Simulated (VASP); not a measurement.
Here is the system:

```
CELL_PARAMETERS angstrom
      1.71204    -2.95435     0.00000
      1.71204     2.95435     0.00000
      0.00000     0.00000     5.73704
ATOMIC_POSITIONS crystal
  Ti 0.00000 0.00000 0.00000
  S  0.33333 0.66667 0.25000
  S  0.67790 0.34457 0.75000
```

Level of theory: PBE GGA, VASP's PBE PAW potentials (set 64) (plane waves; VASP). Numerical set-up: 400 eV cut-off, 9×9×5 Γ-centred mesh, first-order Methfessel-Paxton smearing of 0.10 eV, potentials Ti_sv S.

Task: Estimate the energy per atom (σ→0), band gap (on the k-mesh) with the smallest direct gap where there is one.

Result: 
```
Quantity                                                     Value
------------------------  ----------------------------------------
band gap (on the k-mesh)  none (metal, semimetal or under 0.01 eV)
energy per atom (σ→0)                               -6.640 eV/atom
```

Total energies compare only between runs with the same potentials, cut-off and functional.

The compound is TiS2 in the 1T layered structure. The cell was not relaxed at this level, atoms are displaced from their ideal sites.
